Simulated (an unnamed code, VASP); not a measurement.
# Al3As3H8 (AlAs wire along [110], 6 atoms a period, H-terminated) in two plane-wave programs

Aim: how closely do two programs agree when they are given the same cell, functional and k mesh? The cell is taken from a series of runs on this material, whose earlier steps may have relaxed, scaled, displaced or heated it; both programs get it as it stands.

Program: the unnamed code. Level of theory: plane waves, with VASP 6.6.1 beside it; PBE. Results are calculated unless marked as measured.

### Step 1. Starting point

The cell holds 14 atoms: 3 As, 8 H and 3 Al. Cell: a = 12.899 Å, b = 13.416 Å, c = 4.177 Å, α = 90.0°, β = 90.0°, γ = 90.0°. Vacuum lies along a and b. The structure's axis is c.

As a file:

```xyz
14
Lattice="12.8990 0.0000 0.0000 0.0000 13.4160 0.0000 0.0000 0.0000 4.1771" Properties=species:S:1:pos:R:3
As    5.6379    4.6024    0.0000
As    8.2795    6.7078    2.0886
As    5.6379    8.8131    0.0000
H     6.8348    3.6593    0.0000
H     4.1613    2.4560    2.0886
H     3.0839    5.0728    2.0886
H     4.1613   10.9595    2.0886
H     3.0839    8.3427    2.0886
H     9.2737    5.5616    2.0886
H     9.2737    7.8540    2.0886
H     6.8348    9.7563    0.0000
Al    6.8642    6.7078    0.0000
Al    4.3024    4.0446    2.0886
Al    4.3024    9.3709    2.0886
```

### Step 2. VASP: single point, PBE

With cell and atoms fixed, the geometry can't cause a difference; cores, projectors, grids and the points listed under the comparison can.

Lines of VASP's logs that name or quote its potential files are left out.

INCAR

```
SYSTEM = Al3As3H8
PREC = Accurate
ENCUT = 400
EDIFF = 1E-06
NELM = 120
ISMEAR = -1
SIGMA = 0.05
LREAL = .FALSE.
ALGO = Normal
GGA = PE
NBANDS = 30
LORBIT = 11
LWAVE = .FALSE.
LCHARG = .FALSE.
ISIF = 2
LASPH = .TRUE.
GGA_COMPAT = .FALSE.
EFERMI = MIDGAP
KPAR = 4
```

POSCAR

```
Al3As3H8
1.0
   12.8990000000      0.0000000000      0.0000000000
    0.0000000000     13.4160000000      0.0000000000
    0.0000000000      0.0000000000      4.1771284597
As H Al
3 8 3
Direct
    0.4370770220      0.3430515120      0.0000000000
    0.6418709950      0.4999821530      0.5000000000
    0.4370770220      0.6569127940      0.0000000000
    0.5298734820      0.2727529120      0.0000000000
    0.3226025660      0.1830648480      0.5000000000
    0.2390772880      0.3781149290      0.5000000000
    0.3226025660      0.8168994580      0.5000000000
    0.2390772880      0.6218493770      0.5000000000
    0.7189460780      0.4145467625      0.5000000000
    0.7189460780      0.5854175435      0.5000000000
    0.5298734820      0.7272113940      0.0000000000
    0.5321471190      0.4999821530      0.0000000000
    0.3335465680      0.3014790930      0.5000000000
    0.3335465680      0.6984852130      0.5000000000
```

KPOINTS

```
Automatic mesh
0
Gamma
1 1 20
0 0 0
```

The projector-augmented-wave data sets are As, H and Al (PBE family, release 64).

Started as:

```
> mpirun -np 4 vasp_std
```

Numbers of over 12 decimals in the logs are rounded to 6 here.

The log of the run:

```text
[banner, memory and clock lines left out]
running    4 mpi-ranks, on    1 nodes
 distrk:  each k-point on    1 cores,    4 groups
 distr:  one band on    1 cores,    1 groups

 POSCAR found type information on POSCAR AsH Al
 POSCAR found :  3 types and      14 ions
 LDA part: xc-table for (Slater+PW92), standard interpolation
 POSCAR, INCAR and KPOINTS ok, starting setup
 FFT: planning ... GRIDC
 FFT: planning ... GRID_SOFT
 FFT: planning ... GRID
 WAVECAR not read
 entering main loop
       N       E                     dE             d eps       ncg     rms          rms(c)
DAV:   1     0.125017252317E+03    0.12502E+03   -0.78004E+03   660   0.584E+02
DAV:   2    -0.347616329226E+02   -0.15978E+03   -0.15300E+03   984   0.122E+02
DAV:   3    -0.546209716985E+02   -0.19859E+02   -0.19709E+02   866   0.467E+01
DAV:   4    -0.552333998094E+02   -0.61243E+00   -0.61143E+00   872   0.967E+00
DAV:   5    -0.552499184629E+02   -0.16519E-01   -0.16517E-01   896   0.158E+00    0.103E+01
DAV:   6    -0.529311607461E+02    0.23188E+01   -0.11061E+00   896   0.480E+00    0.569E+00
DAV:   7    -0.519580253733E+02    0.97314E+00   -0.29421E+00   888   0.712E+00    0.124E+00
DAV:   8    -0.519648487574E+02   -0.68234E-02   -0.43853E-01   848   0.282E+00    0.730E-01
DAV:   9    -0.519413852343E+02    0.23464E-01   -0.32683E-02   868   0.798E-01    0.212E-01
DAV:  10    -0.519390537174E+02    0.23315E-02   -0.56890E-03   878   0.300E-01    0.151E-01
DAV:  11    -0.519365505790E+02    0.25031E-02   -0.22491E-03   824   0.225E-01    0.107E-01
DAV:  12    -0.519377092696E+02   -0.11587E-02   -0.94970E-04   856   0.140E-01    0.740E-02
DAV:  13    -0.519420797102E+02   -0.43704E-02   -0.13127E-03   808   0.145E-01    0.415E-02
DAV:  14    -0.519427963376E+02   -0.71663E-03   -0.24249E-04   876   0.646E-02    0.214E-02
DAV:  15    -0.519441646050E+02   -0.13683E-02   -0.23333E-04   842   0.494E-02    0.143E-02
DAV:  16    -0.519445026739E+02   -0.33807E-03   -0.34865E-05   856   0.221E-02    0.774E-03
DAV:  17    -0.519448904325E+02   -0.38776E-03   -0.30697E-05   834   0.172E-02    0.410E-03
DAV:  18    -0.519450215488E+02   -0.13112E-03   -0.11052E-05   848   0.105E-02    0.239E-03
DAV:  19    -0.519450742725E+02   -0.52724E-04   -0.61375E-06   802   0.725E-03    0.145E-03
DAV:  20    -0.519450863705E+02   -0.12098E-04   -0.85691E-07   648   0.340E-03    0.596E-04
DAV:  21    -0.519450910843E+02   -0.47138E-05   -0.45260E-07   654   0.185E-03    0.524E-04
DAV:  22    -0.519450922428E+02   -0.11585E-05   -0.12624E-07   652   0.979E-04    0.344E-04
DAV:  23    -0.519450925223E+02   -0.27949E-06   -0.44727E-08   638   0.594E-04
   1 F= -.51945093E+02 E0= -.51945093E+02  d E =-.120150E-11
```

OUTCAR, selected parts (step 2):

```text
ion  position               nearest neighbor table
   1  0.437  0.343  0.000-   4 1.52  12 2.44  13 2.54  13 2.54
   2  0.642  0.500  0.500-   9 1.52  10 1.52  12 2.52  12 2.52
   3  0.437  0.657  0.000-  11 1.52  12 2.44  14 2.54  14 2.54
   4  0.530  0.273  0.000-   1 1.52
   5  0.323  0.183  0.500-  13 1.59
   6  0.239  0.378  0.500-  13 1.59
   7  0.323  0.817  0.500-  14 1.59
   8  0.239  0.622  0.500-  14 1.59
   9  0.719  0.415  0.500-   2 1.52
  10  0.719  0.585  0.500-   2 1.52
  11  0.530  0.727  0.000-   3 1.52
  12  0.532  0.500  0.000-   1 2.44   3 2.44   2 2.52   2 2.52
  13  0.334  0.301  0.500-   6 1.59   5 1.59   1 2.54   1 2.54
  14  0.334  0.698  0.500-   8 1.59   7 1.59   3 2.54   3 2.54

  LATTYP: Found a simple orthorhombic cell.
 ALAT       =     4.1771284597
 B/A-ratio  =     3.0880065395
 C/A-ratio  =     3.2117757760

 Subroutine GETGRP returns: Found  4 space group operations
 (whereof  2 operations were pure point group operations)

The static configuration has the point symmetry C_1h.
 The point group associated with its full space group is C_2v.

 Found     11 irreducible k-points:

   k-points           NKPTS =     11   k-points in BZ     NKDIM =     11   number of bands    NBANDS=     30

   dimension x,y,z NGX =    84 NGY =   90 NGZ =   28
   dimension x,y,z NGXF=   168 NGYF=  180 NGZF=   56

   ENCUT  =  400.0 eV  29.40 Ry    5.42 a.u.  21.04 21.88  6.81*2*pi/ulx,y,z

   NELECT =      32.0000    total number of electrons

 k-points in reciprocal lattice and weights: Automatic mesh
   0.00000000  0.00000000  0.00000000       0.050
   0.00000000  0.00000000  0.05000000       0.100
   0.00000000  0.00000000  0.10000000       0.100
   0.00000000  0.00000000  0.15000000       0.100
   0.00000000  0.00000000  0.20000000       0.100
   0.00000000  0.00000000  0.25000000       0.100
   0.00000000  0.00000000  0.30000000       0.100
   0.00000000  0.00000000  0.35000000       0.100
   0.00000000  0.00000000  0.40000000       0.100
   0.00000000  0.00000000  0.45000000       0.100
   0.00000000  0.00000000  0.50000000       0.050

 average (electrostatic) potential at core
       1 -57.0002       2 -58.2306       3 -57.0002       4 -40.4030       5 -37.5653
       6 -37.5484       7 -37.5653       8 -37.5484       9 -41.3451      10 -41.3451
      11 -40.4030      12 -83.8847      13 -82.2856      14 -82.2856

 E-fermi :  -2.7243

 k-point     1 :       0.0000    0.0000    0.0000
  band No.  band energies     occupation
    ...
     12      -4.9241      2.00000
     13      -4.8862      2.00000
     14      -4.5619      2.00000
     15      -4.1144      2.00000
     16      -4.0626      2.00000
     17      -1.3861      0.00000
     18      -0.5859      0.00000
     19      -0.5684      0.00000
     20       0.1537      0.00000
     21       0.2955      0.00000
    ...

 k-point     2 :       0.0000    0.0000    0.0500
  band No.  band energies     occupation
    ...
     12      -4.9354      2.00000
     13      -4.8783      2.00000
     14      -4.5908      2.00000
     15      -4.1611      2.00000
     16      -4.1185      2.00000
     17      -1.2587      0.00000
     18      -0.5194      0.00000
     19      -0.4832      0.00000
     20       0.1703      0.00000
     21       0.3553      0.00000
    ...

 k-point     3 :       0.0000    0.0000    0.1000
  band No.  band energies     occupation
    ...
     12      -4.9846      2.00000
     13      -4.9035      2.00000
     14      -4.6708      2.00000
     15      -4.2574      2.00000
     16      -4.2429      2.00000
     17      -0.9107      0.00000
     18      -0.3934      0.00000
     19      -0.3268      0.00000
     20       0.2607      0.00000
     21       0.5669      0.00000
    ...

  Total       -0.3504918     -0.0308140     -0.3405942      0.0000000      0.0000000      0.0000000
  in kB       -0.7768399     -0.0682970     -0.7549026      0.0000000      0.0000000      0.0000000
  external PRESSURE =      -0.5333465 kB  Pullay stress =       0.0000000 kB

  energy-cutoff  :      400.00
  volume of cell :      722.86
      direct lattice vectors                 reciprocal lattice vectors
    12.899000000  0.000000000  0.000000000     0.077525390  0.000000000  0.000000000
     0.000000000 13.416000000  0.000000000     0.000000000  0.074537865  0.000000000
     0.000000000  0.000000000  4.177128460     0.000000000  0.000000000  0.239398910

 POSITION                                       TOTAL-FORCE (eV/Angst)
 -----------------------------------------------------------------------------------
      5.63786      4.60238      0.00000        -0.057198      0.052276      0.000000
      8.27949      6.70776      2.08856        -0.116730      0.000000      0.000000
      5.63786      8.81314      0.00000        -0.057198     -0.052276      0.000000
      6.83484      3.65925      0.00000         0.057643     -0.070750      0.000000
      4.16125      2.45600      2.08856        -0.007180      0.007972      0.000000
      3.08386      5.07279      2.08856         0.002309     -0.008066      0.000000
      4.16125     10.95952      2.08856        -0.007180     -0.007972      0.000000
      3.08386      8.34273      2.08856         0.002309      0.008066      0.000000
      9.27369      5.56156      2.08856         0.061722     -0.070591      0.000000
      9.27369      7.85396      2.08856         0.061722      0.070591      0.000000
      6.83484      9.75627      0.00000         0.057643      0.070750      0.000000
      6.86417      6.70776      0.00000        -0.014630      0.000000      0.000000
      4.30242      4.04464      2.08856         0.008385     -0.007334      0.000000
      4.30242      9.37088      2.08856         0.008385      0.007334      0.000000
 -----------------------------------------------------------------------------------
    total drift:                                0.000359     -0.000000      0.000000

  FREE ENERGIE OF THE ION-ELECTRON SYSTEM (eV)
  ---------------------------------------------------
  free  energy   TOTEN  =       -51.9450925223 eV

  energy  without entropy=      -51.9450925223  energy(sigma->0) =      -51.94509252

 total charge
# of ion       s       p       d       tot
------------------------------------------
    1        1.193   1.659   0.037   2.888
    2        1.189   1.662   0.055   2.906
    3        1.193   1.659   0.037   2.888
    4        0.533   0.017   0.000   0.549
    5        0.548   0.006   0.000   0.555
    6        0.550   0.006   0.000   0.556
    7        0.548   0.006   0.000   0.555
    8        0.550   0.006   0.000   0.556
    9        0.534   0.017   0.000   0.550
   10        0.534   0.017   0.000   0.550
   11        0.533   0.017   0.000   0.549
   12        0.409   0.366   0.000   0.775
   13        0.415   0.397   0.000   0.812
   14        0.415   0.397   0.000   0.812
--------------------------------------------------
tot          9.143   6.233   0.128  15.504

[... 3 further parts left out ...]
```

### Step 3. The unnamed code: single point, PBE

The unnamed code runs on its default PAW (the set named soft_2) files.

The same cell, functional, mesh and smearing now go to the unnamed code, which takes its cutoff from its data sets.

input.yaml

```yaml
crystal:
  lattice:
    - [12.899, 0.0, 0.0]
    - [0.0, 13.416, 0.0]
    - [0.0, 0.0, 4.1771284597]
  atoms:
    - { symbol: As, position: [0.437077022, 0.343051512, 0.0] }
    - { symbol: H, position: [0.529873482, 0.272752912, 0.0] }
    - { symbol: Al, position: [0.532147119, 0.499982153, 0.0] }
    - { symbol: H, position: [0.322602566, 0.183064848, 0.5] }
    - { symbol: H, position: [0.239077288, 0.378114929, 0.5] }
    - { symbol: H, position: [0.322602566, 0.816899458, 0.5] }
    - { symbol: H, position: [0.239077288, 0.621849377, 0.5] }
    - { symbol: Al, position: [0.333546568, 0.301479093, 0.5] }
    - { symbol: Al, position: [0.333546568, 0.698485213, 0.5] }
    - { symbol: As, position: [0.641870995, 0.499982153, 0.5] }
    - { symbol: H, position: [0.718946078, 0.414546762, 0.5] }
    - { symbol: H, position: [0.718946078, 0.585417543, 0.5] }
    - { symbol: As, position: [0.437077022, 0.656912794, 0.0] }
    - { symbol: H, position: [0.529873482, 0.727211394, 0.0] }
kpoints:
  mp_grid: { grid: [1, 1, 20] }
  band_path: { path: ["Γ", Z], npoints: 90 }
scf:
  occupations: { method: fermi_dirac, width: 0.05 }
hamiltonian:
  xc: pbe
output:
  dos: { e_range: [-5, 4] }
  write_potential: true
  write_density: true
  volumetric_format: npy
```

Started as:

```
> dft run input.yaml --threads 4 --pin off --max-ram 16384MiB --backend cpu --events-out ev --progress --plain --runs-dir out
```

The log of the run:

```text
Engine: dft, aarch64-unknown-linux-gnu
Pseudopotentials: kind: paw
Pseudopotential: As, paw, valence charge 15, recommended cutoff 420 eV (normal), As.paw
Pseudopotential: H, paw, valence charge 1, recommended cutoff 420 eV (normal), H.paw
Pseudopotential: Al, paw, valence charge 3, recommended cutoff 420 eV (normal), Al.paw
Functional definition: PBE
  parameter kappa = 0.804
  parameter beta = 0.066725
  exchange = pbe_x(kappa = kappa, mu = beta*pi^2/3)
  correlation = pbe_c(beta = beta)
Crystal: 14 atoms, lattice volume = 722.865 Å³
Basis set: ecut = 420 eV, 14067 PW (Γ)
Bands: 45, of which v1, the nominal top of the filled ones, is band 31 counted from 1 (30 counted from 0)
Symmetry: 4 space group operations
Space group: Pmm2 (ITA 25), of the structure as read, at distance tolerance 9.0e-5 Å
k-points: 11 of 20
Non-local potential: As, projectors of the file, l = 0: 2, l = 1: 2, l = 2: 3, l = 3: 1
Non-local potential: H, projectors of the file, l = 0: 2, l = 1: 1
Non-local potential: Al, projectors of the file, l = 0: 2, l = 1: 2, l = 2: 1
PAW form: soft (Blöchl's): semilocal exchange-correlation on the pseudo side does not see the compensation charge
PAW one-centre angular grid: As, 590 points (default); XC on 64 Gauss nodes
PAW one-centre angular grid: H, 110 points (default); XC on 64 Gauss nodes
PAW one-centre angular grid: Al, 110 points (default); XC on 64 Gauss nodes
Initial density: superposition of atomic densities (neutral atoms: chi_scale 0, normalization atom), corrected by the library's trained network
Initial wavefunctions: pseudopotential atomic-orbital guess
Functional: x = pbe(κ = 0.804, μ = 0.219515), c = pbe(β = 0.066725)
SCF iter   1: F=—  HF=-16307.623874 eV  |F-HF|=—  |Δ(HF+E_count)|=         —  Δρ=2.15e-3  dr2=2.08e-1  ethr=1.77e-3  ⟨swp⟩=8.6  Hψ=2619  notcnv=0  defer=4
preconditioner: auto → Resta (q_TF=auto, 1.812 Å⁻¹)  ε∞=1.7  [insulator: Δε(μ)=2.928 eV  Ē_g=9.151 eV  σ=0.050 eV  W_gap=1.00  n_scr=70 (ndim 8)  ℏωp=7.8 eV  f_vac=0.624  D(μ)=0.00/eV (n_scr^D=0)  ε∞_Penn≈1.7  vacuum switching on, ρ_ref=6.1e-3 e/Å³]
SCF iter   2: F=—  HF=-16307.568720 eV  |F-HF|=—  |Δ(HF+E_count)|=   5.52e-2  Δρ=9.71e-4  dr2=1.80e-2  ethr=3.35e-4  ⟨swp⟩=3.6  Hψ=840  notcnv=0  defer=79
SCF iter   3: F=—  HF=-16307.569495 eV  |F-HF|=—  |Δ(HF+E_count)|=   7.74e-4  Δρ=4.31e-4  dr2=2.50e-3  ethr=2.91e-5  ⟨swp⟩=2.0  Hψ=619  notcnv=0  defer=79
SCF iter   4: F=—  HF=-16307.571830 eV  |F-HF|=—  |Δ(HF+E_count)|=   2.33e-3  Δρ=1.67e-4  dr2=4.40e-4  ethr=4.04e-6  ⟨swp⟩=2.0  Hψ=599  notcnv=0  defer=79
SCF iter   5: F=—  HF=-16307.572313 eV  |F-HF|=—  |Δ(HF+E_count)|=   4.83e-4  Δρ=4.49e-5  dr2=2.70e-5  ethr=7.10e-7  ⟨swp⟩=2.0  Hψ=571  notcnv=0  defer=79
SCF iter   6: F=—  HF=-16307.572362 eV  |F-HF|=—  |Δ(HF+E_count)|=   4.89e-5  Δρ=1.25e-5  dr2=1.45e-6  ethr=4.35e-8  ⟨swp⟩=2.9  Hψ=793  notcnv=0  defer=79
SCF iter   7: F=—  HF=-16307.572363 eV  |F-HF|=—  |Δ(HF+E_count)|=   1.03e-6  Δρ=4.40e-6  dr2=1.49e-7  ethr=2.33e-9  ⟨swp⟩=2.0  Hψ=559  notcnv=0  defer=79
SCF iter   8: F=-16307.572363 eV  HF=-16307.572363 eV  |F-HF|=4.47e-9  |Δ(HF+E_count)|=   2.15e-7  Δρ=1.02e-6  dr2=8.13e-9  ethr=1.61e-10  ⟨swp⟩=13.3  Hψ=2316  notcnv=0
SCF 1 converged in 8 iterations: F = -16307.572363 eV  dr2 = 8.13e-9
  greatest PAW one-centre occupation: 0.999 electrons in one spin orbital (limit 2), on the As atom at site 9 (counted from 0), in its partial waves of l = 2
NSCF: frozen V_eff on 91 k-points
WARN: The output density's exchange-correlation potential varies sharply where the density is thin. Do not read a vacuum level from v_tot or v_xc, or from such a field of the output density. On a cell that repeats whose density bears no net charge and no dipole along the vacuum's axis use v_es (v_loc + v_h of the components); under efield.dipole_correction with no amplitude use v_es + v_field, which holds any externa [...]
SCF converged after 8 iterations
Free energy (F): -16307.572363 eV
Harris-Foulkes:  -16307.572363 eV  (|F-HF|=4.47e-9)
Internal energy: -16307.572363 eV  (E = F + TS)
E sigma→0 (E₀):  -16307.572363 eV
Fermi energy:    -2.215681 eV
--- Per-component energies (eV) ---
  E_band       = -1373.925743
  E_kinetic    = 478.698212
  E_local      = -17037.422156  (includes V_loc(G=0)·N_el)
  E_nonlocal   = -1966.028644
  E_hartree    = 8442.197727
  E_xc         = -423.088164
  E_vxc        = -409.507488  (∫ρ·V_xc dr)
  E_paw        = -6914.456044  (= ΣΔE_a)
  E_vpaw       = 675.952942  (= ΣTr[D̂ρ^β])
  E_aug_tail   = -0.009423  (compensation charges beyond the density's cutoff)
  E_ewald      = 1112.536129
  E_smearing   = -0.000000  (= −TS)
  E_closure    = -0.000000  (closes the sum)
  Σ components = -16307.572363   (vs F -16307.572363, Δ=0.00e0)
--- Band table (eV; the first three rows and the last of 11) ---
  k-point 0: bands = [... 27 lower, -4.4002, -4.0711, -3.6250, -3.5737, -0.8944, -0.0933, -0.0769, 0.6482, ... 10 higher]
  k-point 1: bands = [... 27 lower, -4.3918, -4.0999, -3.6713, -3.6293, -0.7672, -0.0270, 0.0084, 0.6650, ... 10 higher]
  k-point 2: bands = [... 27 lower, -4.4158, -4.1797, -3.7668, -3.7530, -0.4197, 0.0988, 0.1652, 0.7554, ... 10 higher]
  k-point 10: bands = [... 27 lower, -4.5100, -4.4929, -4.4776, -4.3158, 0.0912, 0.3387, 0.3778, 0.5944, ... 10 higher]
```

Elapsed: 51 s, on 4 threads of Arm Neoverse V1, shared host; peak memory 2 GiB.

The column dr2 measures how far the density is from self-consistency, as an energy; F and HF (Harris–Foulkes) agree once it is small.

### Step 4. Differences

Known differences besides the potentials themselves: the data sets hold 62 valence electrons in the unnamed code (on its default PAW (the set named soft_2) files) and 32 in VASP; the cutoff is 420 eV in the unnamed code and 400 eV in VASP. Total energies have different zeros and are not compared.

Compared:

```
              quantity  unnamed  VASP  difference
gap on the k mesh (eV)   2.679  2.676      +0.003
```

A gap on the mesh is an upper bound, since the band edges may lie between its points.

### Step 5. Outcome

```
difference in gap on the k mesh (single point, PBE) : 0.0029 eV
```

In words: The difference in gap on the k mesh is 0.0029 eV (single point, PBE), within the 0.08 eV picked in this series as the mark of a large difference. The data sets hold unlike numbers of valence electrons (62 in the unnamed code and 32 in VASP), so part of the differences may come from the potentials. 5 further pairs of this series are not shown here. Such differences can come from data sets, numerical settings and the points named under the comparisons, not from the functional's error against experiment.

[Lines on the potential files, build, host, timing and source positions are cut from VASP's logs without a mark.]

[Logs are printed without paths, hosts, clocks, repeated set-up lines and the standing remarks that a program may print on its own settings, such as how far it seeks lower states.]

[Hosts, paths, dates, database ids (printed as entryN), source tags and the programs' standing remarks are cut or masked in the printed files.]

[VASP runs that did not converge can be left out without a line of their own.]
